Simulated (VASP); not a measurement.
Input:

```yaml
crystal:
  lattice:
    - [2.01963, -3.49810, 0.00000]
    - [2.01963, 3.49810, 0.00000]
    - [0.00000, 0.00000, 5.08015]
  atoms:
    - { symbol: Te, position: [0.33333, 0.66667, 0.26332] }
    - { symbol: Te, position: [0.66667, 0.33333, 0.73668] }
    - { symbol: Pt, position: [0.00000, 0.00000, 0.00000] }
```

Computed with MS2 meta-GGA, VASP's PBE PAW potentials (set 64) (plane waves; VASP 6.6.1). Settings: 520 eV cut-off, 10×10×7 Γ-centred mesh, tetrahedra with Blöchl corrections, potentials Te Pt.

For a metal the tetrahedron method with Blöchl corrections gives inexact stress and forces. Unless said otherwise, spin-orbit coupling is left out, though it shifts the bands of the heavy elements here.

What does the run give for the energy per atom (σ→0), largest force, band gap (over mesh and band path) with the smallest direct gap where there is one?

| Quantity | Value |
|---|---|
| band gap (over mesh and band path) | none (metal, semimetal or under 0.01 eV) |
| energy per atom (σ→0) | 4.336 eV/atom |
| largest force | 0.052 eV/Å |

The absolute energy has meaning only against runs of the same code, potentials and settings.

The compound is PtTe2 in the 1T layered structure. It was relaxed first.
